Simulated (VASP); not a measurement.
Level of theory: LDA (Ceperley-Alder, Perdew-Zunger), VASP's LDA PAW potentials (set 64) (plane waves; VASP).

A VASP calculation is set up with these files.

File KPOINTS:
```
Regular mesh
0
gamma
 9 9 6
0 0 0
```

File POSCAR:
```
C
1.0
  2.4754427829   0.0000000000   0.0000000000
  0.0000000000   2.4754427829   0.0000000000
  0.0000000000   0.0000000000   3.5424780098
C
4
Cart
  0.0000000000   0.0000000000   0.0000000000
  1.2377213915   0.0000000000   0.8856195024
  1.2377213915   1.2377213915   1.7712390049
  0.0000000000   1.2377213915   2.6568585073
```

### INCAR
```
SYSTEM = C
PREC = Accurate
ENCUT = 620
EDIFF = 1E-6
NELM = 100
ALGO = Normal
LREAL = .FALSE.
LASPH = .TRUE.
ISMEAR = 0
SIGMA = 0.05
LWAVE = .FALSE.
LCHARG = .FALSE.
IBRION = 2
ISIF = 3
NSW = 30
EDIFFG = -0.01
LATTICE_CONSTRAINTS = .FALSE. .FALSE. .TRUE.
```

POTCAR, in this order: C (LDA.64 set). Program: vasp_std.

Output of the run:

### OUTCAR
```
 ion  position               nearest neighbor table
   1  0.000  0.000  0.000-   2 1.52   4 1.52   4 1.52   2 1.52
   2  0.500  0.000  0.250-   1 1.52   3 1.52   3 1.52   1 1.52
   3  0.500  0.500  0.500-   2 1.52   4 1.52   2 1.52   4 1.52
   4  0.000  0.500  0.750-   1 1.52   3 1.52   1 1.52   3 1.52
  LATTYP: Found a simple tetragonal cell.
 ALAT       =     2.4754427829
 C/A-ratio  =     1.4310482287
 Subroutine PRICEL returns following result:
  LATTYP: Found a body centered tetragonal cell.
 ALAT       =     2.4754427829
 C/A-ratio  =     1.4310482287
 Subroutine GETGRP returns: Found 16 space group operations
The static configuration has the point symmetry D_2d.
 The point group associated with its full space group is D_4h.
The dynamic configuration has the point symmetry D_2d.
 Subroutine INISYM returns: Found 16 space group operations
 Subroutine IBZKPT returns following result:
 Found     60 irreducible k-points:

 Following reciprocal coordinates:
            Coordinates               Weight
  0.000000  0.000000  0.000000      1.000000
  0.111111  0.000000  0.000000      4.000000
  0.222222  0.000000  0.000000      4.000000
  0.333333  0.000000  0.000000      4.000000
  0.444444  0.000000  0.000000      4.000000
  0.111111  0.111111  0.000000      4.000000
  0.222222  0.111111  0.000000      8.000000
  0.333333  0.111111  0.000000      8.000000
  0.444444  0.111111  0.000000      8.000000
  0.222222  0.222222  0.000000      4.000000
  0.333333  0.222222  0.000000      8.000000
  0.444444  0.222222  0.000000      8.000000
  0.333333  0.333333  0.000000      4.000000
  0.444444  0.333333  0.000000      8.000000
  0.444444  0.444444  0.000000      4.000000
  0.000000  0.000000  0.166667      2.000000
  0.111111  0.000000  0.166667      8.000000
  0.222222  0.000000  0.166667      8.000000
...
```

OSZICAR:
```
       N       E                     dE             d eps       ncg     rms          rms(c)
DAV:   1     0.324297958211E+02    0.32430E+02   -0.10013E+04  1440   0.153E+03
DAV:   2    -0.398242778357E+02   -0.72254E+02   -0.67581E+02  1996   0.234E+02
DAV:   3    -0.422654834960E+02   -0.24412E+01   -0.24264E+01  1880   0.407E+01
DAV:   4    -0.422913819151E+02   -0.25898E-01   -0.25793E-01  1792   0.445E+00
DAV:   5    -0.422918107488E+02   -0.42883E-03   -0.42866E-03  1808   0.525E-01    0.848E+00
DAV:   6    -0.409558964364E+02    0.13359E+01   -0.93299E-01  1588   0.767E+00    0.492E+00
DAV:   7    -0.404921577251E+02    0.46374E+00   -0.10495E+00  1644   0.825E+00    0.109E+00
DAV:   8    -0.404915357986E+02    0.62193E-03   -0.18623E-02  1772   0.121E+00    0.464E-02
DAV:   9    -0.404915185684E+02    0.17230E-04   -0.22217E-04  1704   0.135E-01    0.243E-02
DAV:  10    -0.404915229203E+02   -0.43519E-05   -0.67708E-06  1796   0.236E-02    0.389E-03
DAV:  11    -0.404915225639E+02    0.35637E-06   -0.81302E-07  1200   0.781E-03
   1 F= -.40491523E+02 E0= -.40491523E+02  d E =-.404915E+02
```

OUTCAR:
```
------------------------ aborting loop because EDIFF is reached ----------------------------------------
  FORCE on cell =-STRESS in cart. coord.  units (eV):
  Direction    XX          YY          ZZ          XY          YZ          ZX
  --------------------------------------------------------------------------------------
  Total        1.5761753      1.5761753      0.0002102      0.0000000     -0.0000000      0.0000000
  in kB      116.3327954    116.3327954      0.0155143      0.0000000     -0.0000000      0.0000000
  external PRESSURE =      77.5603684 kB  Pullay stress =       0.0000000 kB
  volume of cell :       21.71
      direct lattice vectors                 reciprocal lattice vectors
     2.475442783  0.000000000  0.000000000     0.403968133  0.000000000  0.000000000
     0.000000000  2.475442783  0.000000000     0.000000000  0.403968133  0.000000000
     0.000000000  0.000000000  3.542478010     0.000000000  0.000000000  0.282288273
 POSITION                                       TOTAL-FORCE (eV/Angst)
 -----------------------------------------------------------------------------------
      0.00000      0.00000      0.00000        -0.000000     -0.000000      0.000000
      1.23772      0.00000      0.88562        -0.000000      0.000000      0.000000
      1.23772      1.23772      1.77124         0.000000     -0.000000      0.000000
      0.00000      1.23772      2.65686         0.000000      0.000000     -0.000000
 -----------------------------------------------------------------------------------
    total drift:                                0.000000      0.000000      0.000000
  FREE ENERGIE OF THE ION-ELECTRON SYSTEM (eV)
  ---------------------------------------------------
  free  energy   TOTEN  =       -40.4915225639 eV

  energy  without entropy=      -40.4915225639  energy(sigma->0) =      -40.49152256

 reached required accuracy - stopping structural energy minimisation
```
(Selected blocks of OUTCAR.)

The compound is C in the diamond structure. This cell is a film held at an in-plane strain of -1 % and -1 %.
